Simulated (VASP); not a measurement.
All values below come from LDA (Ceperley-Alder, Perdew-Zunger), VASP's LDA PAW potentials (set 64) (plane waves; VASP 6.6.1).

The input files of a VASP run:

### KPOINTS
```
Automatic
0
G
7 7 7
```

**INCAR**
```
SYSTEM=SrTe
PREC=Accurate; ENCUT=520; LREAL=.FALSE.
LASPH=.TRUE.
EDIFF=1E-7; NELM=100; ALGO=Normal
LMAXMIX=4
ISMEAR=0; SIGMA=0.05
ISIF=2
LWAVE=.FALSE.; LCHARG=.FALSE.
```

POSCAR:
```
SrTe
1
    0.0000000000     3.3004539892     3.3004539892
    3.3004539892     0.0000000000     3.3004539892
    3.3004539892     3.3004539892     0.0000000000
Sr Te
1 1
Direct
  0.0000000000   0.0000000000   0.0000000000
  0.5000000000   0.5000000000   0.5000000000
```

POTCAR, in this order: Sr_sv Te (LDA.64 set). Program: vasp_std.

The run wrote:

### OUTCAR
```
 ion  position               nearest neighbor table
   1  0.000  0.000  0.000-   2 3.30   2 3.30   2 3.30   2 3.30   2 3.30   2 3.30
   2  0.500  0.500  0.500-   1 3.30   1 3.30   1 3.30   1 3.30   1 3.30   1 3.30
  LATTYP: Found a face centered cubic cell.
 ALAT       =     6.6009079784
 Subroutine PRICEL returns:
 Original cell was already a primitive cell.
 Subroutine GETGRP returns: Found 48 space group operations
The static configuration has the point symmetry O_h .
The dynamic configuration has the point symmetry O_h .
 Subroutine INISYM returns: Found 48 space group operations
 Subroutine IBZKPT returns following result:
 Found     20 irreducible k-points:

 Following reciprocal coordinates:
            Coordinates               Weight
  0.000000  0.000000  0.000000      1.000000
  0.142857  0.000000  0.000000      8.000000
  0.285714  0.000000  0.000000      8.000000
  0.428571  0.000000  0.000000      8.000000
  0.142857  0.142857  0.000000      6.000000
  0.285714  0.142857  0.000000     24.000000
  0.428571  0.142857  0.000000     24.000000
 -0.428571  0.142857  0.000000     24.000000
 -0.285714  0.142857  0.000000     24.000000
 -0.142857  0.142857  0.000000     12.000000
  0.285714  0.285714  0.000000      6.000000
  0.428571  0.285714  0.000000     24.000000
 -0.428571  0.285714  0.000000     24.000000
 -0.285714  0.285714  0.000000     12.000000
  0.428571  0.428571  0.000000      6.000000
 -0.428571  0.428571  0.000000     12.000000
  0.428571  0.285714  0.142857     24.000000
 -0.428571  0.285714  0.142857     48.000000
 -0.428571  0.428571  0.142857     24.000000
 -0.285714  0.428571  0.142857     24.000000
   k-points           NKPTS =     20   k-points in BZ     NKDIM =     20   number of bands    NBANDS=     12
   number of dos      NEDOS =    301   number of ions     NIONS =      2
   total plane-waves  NPLWV =  46656
   dimension x,y,z NGX =    36 NGY =   36 NGZ =   36
   dimension x,y,z NGXF=    72 NGYF=   72 NGZF=   72
   ions per type =               1   1
   PREC   = accura    normal or accurate (medium, high low for compatibility)
   ISTART =      0    job   : 0-new  1-cont  2-samecut
   ICHARG =      2    charge: 1-file 2-atom 10-const
   ISPIN  =      1    spin polarized calculation?
   LNONCOLLINEAR =      F non collinear calculations
   LSORBIT =      F    spin-orbit coupling
   INIWAV =      1    electr: 0-lowe 1-rand  2-diag
   ENCUT  =  520.0 eV  38.22 Ry    6.18 a.u.   8.68  8.68  8.68*2*pi/ulx,y,z
   NELM   =    100;   NELMIN=  2; NELMDL= -5     # of ELM steps
   EDIFF  = 0.1E-06   stopping-criterion for ELM
   LREAL  =      F    real-space projection
   NLSPLINE    = F    spline interpolate recip. space projectors
   LMAXMIX     =    4 max onsite mixed and CHGCAR
   VOSKOWN=      0    Vosko Wilk Nusair interpolation
   EDIFFG = 0.1E-05   stopping-criterion for IOM
   NSW    =      0    number of steps for IOM
   NBLOCK =      1;   KBLOCK =      1    inner block; outer block
   IBRION =     -1    ionic relax: 0-MD 1-quasi-New 2-CG
   NFREE  =      0    steps in history (QN), initial steepest desc. (CG)
   ISIF   =      2    stress and relaxation
   ISYM   =      2    0-nonsym 1-usesym 2-fastsym
   TEIN   =    0.0    initial temperature
   TEBEG  =    0.0;   TEEND  =   0.0 temperature during run
   SMASS  =  -3.00    Nose mass-parameter (am)
   PSTRESS=    0.0 pullay stress
   NELECT =      16.0000    total number of electrons
   EFERMI =   0.00;   METHOD = LEGACY
   ISMEAR =     0;   SIGMA  =   0.05  broadening in eV -4-tet -1-fermi 0-gaus
   IALGO  =     38    algorithm
   LDIAG  =      T    sub-space diagonalisation (order eigenvalues)
   IMIX   =      4    mixing-type and parameters
     AMIX     =   0.40;   BMIX     =  1.00
     AMIX_MAG =   1.60;   BMIX_MAG =  1.00
...
```

**OSZICAR**
```
       N       E                     dE             d eps       ncg     rms          rms(c)
DAV:   1     0.703495588641E+02    0.70350E+02   -0.71265E+03   480   0.117E+03
DAV:   2    -0.493078686729E+01   -0.75280E+02   -0.71045E+02   560   0.209E+02
DAV:   3    -0.919448876418E+01   -0.42637E+01   -0.41755E+01   704   0.454E+01
DAV:   4    -0.939415847506E+01   -0.19967E+00   -0.19929E+00   748   0.871E+00
DAV:   5    -0.939832184582E+01   -0.41634E-02   -0.41619E-02   648   0.111E+00    0.165E+01
DAV:   6    -0.927350182672E+01    0.12482E+00   -0.20385E-01   604   0.264E+00    0.994E+00
DAV:   7    -0.925548913566E+01    0.18013E-01   -0.20439E-01   680   0.302E+00    0.841E-01
DAV:   8    -0.925185299784E+01    0.36361E-02   -0.29136E-02   600   0.858E-01    0.267E-01
DAV:   9    -0.925198632084E+01   -0.13332E-03   -0.95290E-04   600   0.243E-01    0.853E-02
DAV:  10    -0.925201206558E+01   -0.25745E-04   -0.71448E-05   752   0.548E-02    0.231E-02
DAV:  11    -0.925201477586E+01   -0.27103E-05   -0.37170E-06   608   0.158E-02    0.138E-02
DAV:  12    -0.925201482754E+01   -0.51675E-07   -0.48112E-07   764   0.354E-03
   1 F= -.92520148E+01 E0= -.92520148E+01  d E =-.779672E-13
```

OUTCAR:
```
------------------------ aborting loop because EDIFF is reached ----------------------------------------
  FORCE on cell =-STRESS in cart. coord.  units (eV):
  Direction    XX          YY          ZZ          XY          YZ          ZX
  --------------------------------------------------------------------------------------
  Total       -0.4904453     -0.4904453     -0.4904453      0.0000000     -0.0000000      0.0000000
  in kB      -10.9282382    -10.9282382    -10.9282382      0.0000000     -0.0000000      0.0000000
  external PRESSURE =     -10.9282382 kB  Pullay stress =       0.0000000 kB
  volume of cell :       71.90
      direct lattice vectors                 reciprocal lattice vectors
     0.000000000  3.300453989  3.300453989    -0.151494310  0.151494310  0.151494310
     3.300453989  0.000000000  3.300453989     0.151494310 -0.151494310  0.151494310
     3.300453989  3.300453989  0.000000000     0.151494310  0.151494310 -0.151494310
 POSITION                                       TOTAL-FORCE (eV/Angst)
 -----------------------------------------------------------------------------------
      0.00000      0.00000      0.00000        -0.000000      0.000000      0.000000
      3.30045      3.30045      3.30045         0.000000      0.000000     -0.000000
 -----------------------------------------------------------------------------------
    total drift:                                0.000000      0.000000      0.000000
  FREE ENERGIE OF THE ION-ELECTRON SYSTEM (eV)
  ---------------------------------------------------
  free  energy   TOTEN  =        -9.2520148275 eV

  energy  without entropy=       -9.2520148275  energy(sigma->0) =       -9.25201483
```
(Selected blocks of OUTCAR.)

The compound is SrTe in the rock salt structure. This cell is one point of a volume scan, at 1.03 of the reference volume.
